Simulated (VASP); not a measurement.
# NaBiF3 (P1) in VASP: single point with r2SCAN

Aim: the single point of NaBiF3 with r2SCAN.

Program: VASP 6.6.1. These are calculated values, not measurements. Logs are shortened: lines on timing, memory, paths and dates and some standing lists are left out, and cuts for length are marked.

### Step 1. The structure

The typed cell holds 5 atoms: a = 3.987 Å, b = 3.955 Å, c = 3.915 Å, α = 89.35°, β = 91.93°, γ = 89.79°.

The cell was built by a generator and needn't be a form met in nature.

### Step 2. Single point, r2SCAN

File POSCAR:

```
NaBiF3
1.0
    3.9863261400      0.0075332400     -0.0664960000
    0.0075332400      3.9548890800      0.0224385600
   -0.0664960000      0.0224385600      3.9140864600
Na Bi F
1 1 3
Direct
    0.4971540000      0.4847160000      0.4947010000
    0.9855090000      0.0563330000      0.0424020000
    0.5432410000      0.9786010000      0.0153040000
    0.9776660000      0.5218750000      0.9715910000
    0.0167040000      0.0112410000      0.5389240000
```

File INCAR.step1:

```
ALGO = Normal
EDIFF = 1E-4
ENCUT = 520
GGA = PE
ISMEAR = 1
LASPH = T
LCHARG = F
LREAL = F
LWAVE = T
NBANDS = 30
NELM = 100
PREC = Accurate
SIGMA = 0.0111
```

File INCAR.step2:

```
ALGO = Normal
EDIFF = 1E-6
ENCUT = 520
ISIF = 2
ISMEAR = 1
ISTART = 1
LASPH = T
LCHARG = F
LMIXTAU = T
LREAL = F
LWAVE = F
METAGGA = R2SCAN
NBANDS = 30
NELM = 100
PREC = Accurate
SIGMA = 0.0111
```

File KPOINTS:

```
Automatic mesh
0
Gamma
  5 5 5
  0.5 0 0
```

Potentials or basis: VASP PAW PBE potentials, release 64 (Na_pv, Bi_d, F).

Launch:

```
$ cat potpaw_PBE.64/Na_pv/POTCAR potpaw_PBE.64/Bi_d/POTCAR potpaw_PBE.64/F/POTCAR > POTCAR
$ cp INCAR.step1 INCAR
$ mpirun -np 1 vasp_std > vasp.out
$ cp INCAR.step2 INCAR
$ mpirun -np 1 vasp_std > vasp.out
```

OUTCAR:

```text
EDIFF = 1E-6
   ENCUT = 520
   ISIF = 2
   ISMEAR = 1
   ISTART = 1
   LASPH = T
   LREAL = F
   METAGGA = R2SCAN
   NELM = 100
   PREC = Accurate

 ion  position               nearest neighbor table
   1  0.497  0.485  0.495-   2 3.17   2 3.17   2 3.30
   2  0.986  0.056  0.042-   3 1.79   4 1.86   5 1.95   5 1.99   4 2.14   3 2.25   1 3.17   1 3.17
                             1 3.30
   3  0.543  0.979  0.015-   2 1.79   2 2.25
   4  0.978  0.522  0.972-   2 1.86   2 2.14
   5  0.017  0.011  0.539-   2 1.95   2 1.99

  LATTYP: Found a triclinic cell.
 ALAT       =     6.9048432983
 B/A-ratio  =     0.5774045343
 C/A-ratio  =     0.5727805451
 COS(alpha) =     0.0036993324
 COS(beta)  =     0.5684691743
 COS(gamma) =     0.5986007742

  Lattice vectors:

 A1 = (  -4.0603553800,  -3.9399837600,   3.9581439000)
 A2 = (  -3.9863261400,  -0.0075332400,   0.0664960000)
 A3 = (  -0.0075332400,  -3.9548890800,  -0.0224385600)

Analysis of symmetry for initial positions (statically):
=====================================================================
 Subroutine PRICEL returns:
 Original cell was already a primitive cell.

 Routine SETGRP: Setting up the symmetry group for a
 triclinic supercell.

 Subroutine GETGRP returns: Found  1 space group operations
 (whereof  1 operations were pure point group operations)
 out of a pool of  2 trial point group operations.

The static configuration has the point symmetry C_1 .

Analysis of symmetry for dynamics (positions and initial velocities):
=====================================================================
 Subroutine PRICEL returns:
 Original cell was already a primitive cell.

 Routine SETGRP: Setting up the symmetry group for a
 triclinic supercell.

 Subroutine GETGRP returns: Found  1 space group operations
 (whereof  1 operations were pure point group operations)
 out of a pool of  2 trial point group operations.

The dynamic configuration has the point symmetry C_1 .

 Subroutine INISYM returns: Found  1 space group operations
 (whereof  1 operations are pure point group operations),
 and found     1 'primitive' translations

----------------------------------------------------------------------------------------

                                     Primitive cell

  volume of cell :      61.6877

  direct lattice vectors                    reciprocal lattice vectors
     3.986326140  0.007533240 -0.066496000     0.250929656 -0.000502172  0.004265896
     0.007533240  3.954889080  0.022438560    -0.000502172  0.252860821 -0.001458124
    -0.066496000  0.022438560  3.914086460     0.004265896 -0.001458124  0.255568290

  length of vectors
     3.986887829  3.954959908  3.914715574     0.250966417  0.252865524  0.255608049

  position of ions in fractional coordinates (direct lattice)
     0.497154000  0.484716000  0.494701000
     0.985509000  0.056333000  0.042402000
     0.543241000  0.978601000  0.015304000
     0.977666000  0.521875000  0.971591000
     0.016704000  0.011241000  0.538924000

  ion indices of the primitive-cell ions
   primitive index   ion index
                 1           1
                 2           2
                 3           3
                 4           4
                 5           5

----------------------------------------------------------------------------------------

 KPOINTS: Automatic mesh

Automatic generation of k-mesh.
 Grid dimensions read from file:
 generate k-points for:    5    5    5

 Generating k-lattice:

  Cartesian coordinates                     Fractional coordinates (reciprocal lattice)
     0.050185931 -0.000100434  0.000853179     0.200000000  0.000000000  0.000000000
    -0.000100434  0.050572164 -0.000291625     0.000000000  0.200000000 -0.000000000
     0.000853179 -0.000291625  0.051113658     0.000000000  0.000000000  0.200000000

  Length of vectors
     0.050193283  0.050573105  0.051121610

  Shift w.r.t. Gamma in fractional coordinates (k-lattice)
     0.500000000  0.000000000  0.000000000

 Subroutine IBZKPT returns following result:
 ===========================================

 Found     63 irreducible k-points:

 Following reciprocal coordinates:
            Coordinates               Weight
  0.100000 -0.000000  0.000000      2.000000
  0.300000  0.000000 -0.000000      2.000000
  0.500000 -0.000000 -0.000000      1.000000
  0.100000  0.200000 -0.000000      2.000000
  0.300000  0.200000 -0.000000      2.000000
  0.500000  0.200000  0.000000      2.000000
[... 16 lines left out ...]
 -0.100000  0.200000  0.200000      2.000000
  0.100000  0.400000  0.200000      2.000000
 [... further k-points ...]
   k-points           NKPTS =     63   k-points in BZ     NKDIM =     63   number of bands    NBANDS=     30
   number of dos      NEDOS =    301   number of ions     NIONS =      5
   total plane-waves  NPLWV =  27000
   dimension x,y,z NGX =    30 NGY =   30 NGZ =   30
   dimension x,y,z NGXF=    60 NGYF=   60 NGZF=   60
   ions per type =               1   1   3
   NGX,Y,Z   is equivalent  to a cutoff of  12.51, 12.61, 12.74 a.u.
   NGXF,Y,Z  is equivalent  to a cutoff of  25.02, 25.22, 25.48 a.u.
 SYSTEM =  unknown system
   PREC   = accura    normal or accurate (medium, high low for compatibility)
   ISTART =      1    job   : 0-new  1-cont  2-samecut
   ICHARG =      0    charge: 1-file 2-atom 10-const
   ISPIN  =      1    spin polarized calculation?
   LNONCOLLINEAR =      F non collinear calculations
   LSORBIT =      F    spin-orbit coupling
   LASPH  =      T    aspherical Exc in radial PAW
   ENCUT  =  520.0 eV  38.22 Ry    6.18 a.u.   7.41  7.35  7.28*2*pi/ulx,y,z
   NELM   =    100;   NELMIN=  2; NELMDL=  0     # of ELM steps
   EDIFF  = 0.1E-05   stopping-criterion for ELM
   LREAL  =      F    real-space projection
   EDIFFG = 0.1E-04   stopping-criterion for IOM
   NSW    =      0    number of steps for IOM
   IBRION =     -1    ionic relax: 0-MD 1-quasi-New 2-CG
   NFREE  =      0    steps in history (QN), initial steepest desc. (CG)
   ISIF   =      2    stress and relaxation
   ISYM   =      2    0-nonsym 1-usesym 2-fastsym
   POTIM  = 0.5000    time-step for ionic-motion
   TEBEG  =    0.0;   TEEND  =   0.0 temperature during run
   PSTRESS=    0.0 pullay stress
   NELECT =      43.0000    total number of electrons
   NUPDOWN=      -1.0000    fix difference up-down
   EMIN   =  10.00;   EMAX   =-10.00  energy-range for DOS
   EFERMI =   0.00;   METHOD = LEGACY
   ISMEAR =     1;   SIGMA  =   0.01  broadening in eV -4-tet -1-fermi 0-gaus
   EFERMI_NEDOS =   21; number of points for ismear=-14 and -15
   IALGO  =     38    algorithm
   IMIX   =      4    mixing-type and parameters
     AMIX     =   0.40;   BMIX     =  1.00
     AMIX_MAG =   1.60;   BMIX_MAG =  1.00
  volume/ion in A,a.u.               =      12.34        83.26
  Fermi-wavevector in a.u.,A,eV,Ry     =   1.451548  2.743028 28.667367  2.106992
  Thomas-Fermi vector in A             =   2.569033
   LORBIT       =      0    0 simple, 1 ext, 2 COOP (PROOUT), +10 PAW based schemes
   METAGGA = R2SCAN    functional components
   LHFCALC =     F    Hartree Fock is set to
   AEXX    =    0.0000 exact exchange contribution
   IVDW    =     0    specifies the selected vdW correction
   LEPSILON=     F    determine dielectric tensor
   LRPA    =     F    only Hartree local field effects (RPA)
 non-spin polarized calculation
 Methfessel and Paxton  Order N= 1 SIGMA  =   0.01
  energy-cutoff  :      520.00
  volume of cell :       61.69
 maximum number of plane-waves:      1682
 NGX is ok and might be reduce to    30
   NGX = 15   NGY = 15   NGZ = 15

 number of electron      43.0000007 magnetization

 Free energy of the ion-electron system (eV)
  ---------------------------------------------------
  ext. energy  EPLUGINS =         0.00000000
  ---------------------------------------------------
  free energy    TOTEN  =       -73.09819579 eV

  energy without entropy =      -73.09816893  energy(sigma->0) =      -73.09818684

 E-fermi :  10.1768     XC(G=0): -11.2121

 val. band max:       10.1732821787   @ k =  -0.1000  -0.2000   0.4000
 cond. band min:      10.2001657056   @ k =  -0.3000  -0.2000   0.2000
 fundamental gap:      0.0268835269
 Fermi energy:        10.1767540901

 k-point     1 :       0.1000   -0.0000    0.0000
  band No.  band energies     occupation
      1     -22.6098      2.00000
      2     -22.2797      2.00000
      3     -22.1895      2.00000
      4     -18.3063      2.00000
      5     -18.2995      2.00000
      6     -18.2925      2.00000
[... 22 lines left out ...]
     29      18.5455      0.00000
     30      19.2561      0.00000

 k-point     2 :       0.3000    0.0000   -0.0000
  band No.  band energies     occupation
      1     -22.3814      2.00000
      2     -22.2511      2.00000
      3     -22.1667      2.00000
      4     -18.3040      2.00000
      5     -18.2973      2.00000
      6     -18.2927      2.00000
[... 22 lines left out ...]
     29      18.0648      0.00000
     30      19.7145      0.00000

 k-point     3 :       0.5000   -0.0000   -0.0000
  band No.  band energies     occupation
      1     -22.3225      2.00000
      2     -22.2117      2.00000
      3     -22.0705      2.00000
      4     -18.3036      2.00000
      5     -18.2957      2.00000
      6     -18.2923      2.00000
[... 22 lines left out ...]
     29      17.5415      0.00000
     30      20.3409      0.00000

 k-point     4 :       0.1000    0.2000   -0.0000
  band No.  band energies     occupation
      1     -22.6211      2.00000
      2     -22.2363      2.00000
      3     -21.9944      2.00000
      4     -18.3077      2.00000
      5     -18.2963      2.00000
      6     -18.2925      2.00000
[... 22 lines left out ...]
     29      18.4041      0.00000
     30      18.9699      0.00000

 k-point     5 :       0.3000    0.2000   -0.0000
  band No.  band energies     occupation
      1     -22.3902      2.00000
      2     -22.2035      2.00000
      3     -21.9781      2.00000
      4     -18.3072      2.00000
      5     -18.2950      2.00000
      6     -18.2920      2.00000
[... 22 lines left out ...]
     29      17.9716      0.00000
     30      19.2571      0.00000
[... 526 lines left out ...]
     29      19.0640      0.00000
     30      19.7417      0.00000

 k-point    22 :      -0.3000    0.2000    0.2000
  band No.  band energies     occupation
      1     -22.3500      2.00000
      2     -22.0249      2.00000
      3     -21.9250      2.00000
      4     -18.3079      2.00000
      5     -18.3033      2.00000
      6     -18.2913      2.00000
[... 22 lines left out ...]
     29      18.7425      0.00000
     30      19.9044      0.00000

 k-point    23 :      -0.1000    0.2000    0.2000
  band No.  band energies     occupation
      1     -22.6136      2.00000
      2     -22.0263      2.00000
      3     -21.9396      2.00000
      4     -18.3072      2.00000
      5     -18.3007      2.00000
      6     -18.2904      2.00000
[... 22 lines left out ...]
     29      18.3701      0.00000
     30      19.0318      0.00000

 k-point    24 :       0.1000    0.4000    0.2000
  band No.  band energies     occupation
      1     -22.6224      2.00000
      2     -21.9546      2.00000
      3     -21.5658      2.00000
      4     -18.3065      2.00000
      5     -18.2979      2.00000
      6     -18.2915      2.00000
[... 22 lines left out ...]
     29      18.4953      0.00000
     30      19.3081      0.00000

 [... further k-points ...]

------------------------ aborting loop because EDIFF is reached ----------------------------------------

  FORCE on cell =-STRESS in cart. coord.  units (eV):
  Direction    XX          YY          ZZ          XY          YZ          ZX
  --------------------------------------------------------------------------------------
  -------------------------------------------------------------------------------------
  Total       35.0094364     34.0766710     34.9592518      1.7040291     -1.8592105      0.1780717
  in kB      909.2788646    885.0527163    907.9754508     44.2577135    -48.2881462      4.6249490
  external PRESSURE =     900.7690106 kB  Pullay stress =       0.0000000 kB

 VOLUME and BASIS-vectors are now :
 -----------------------------------------------------------------------------
  energy-cutoff  :      520.00
  volume of cell :       61.69
      direct lattice vectors                 reciprocal lattice vectors
     3.986326140  0.007533240 -0.066496000     0.250929656 -0.000502172  0.004265896
     0.007533240  3.954889080  0.022438560    -0.000502172  0.252860821 -0.001458124
    -0.066496000  0.022438560  3.914086460     0.004265896 -0.001458124  0.255568290

 POSITION                                       TOTAL-FORCE (eV/Angst)
 -----------------------------------------------------------------------------------
      1.95257      1.93184      1.91412        -0.245529      0.592230      0.408193
      3.92617      0.23117      0.10170         8.885263     -2.364685      1.392841
      2.17189      3.87469      0.04574        -8.388520     -2.738250     -1.192711
      3.83662      2.09312      3.74959        -0.638017      6.030247     -2.494131
      0.03084      0.05668      2.10854         0.386803     -1.519542      1.885809
 -----------------------------------------------------------------------------------
    total drift:                               -0.003700     -0.004174      0.005452

  FREE ENERGIE OF THE ION-ELECTRON SYSTEM (eV)
  ---------------------------------------------------
  free  energy   TOTEN  =       -73.0981957924 eV

  energy  without entropy=      -73.0981689313  energy(sigma->0) =      -73.09818684
```

It took 4.6 min on 1 thread of Intel Xeon Platinum 8488C (Sapphire Rapids), shared host; peak memory 0.23 GiB.

Results:

```
Free energy            : -73.0982 eV
Pressure               : 90.1 GPa
Largest force          : 9.299 eV/Å
Band gap on the k mesh : none (metal or under the smearing width)
```

Forces on the atoms (eV/Å):
```
Na  -0.246  0.592  0.408
Bi   8.885 -2.365  1.393
F   -8.389 -2.738 -1.193
F   -0.638  6.030 -2.494
F    0.387 -1.520  1.886
```

Levels at points of the mesh, in eV from the Fermi level:
```tsv
k point	band 19	band 20	band 21	band 22	band 23	band 24	band 25	band 26
(0.50, 0.00, 0.00)	-10.69	-10.65	-5.64	-0.60	1.82	4.58	4.87	5.32
```

Caveat: the pressure on the cell as given is tens of GPa; the PAW data sets were made with another functional, which shifts forces and pressure a little; spin-orbit coupling is left out, which moves the levels of the heavy elements; an odd number of electrons without spin polarisation forces a metal; a magnetic or distorted state may lie lower.
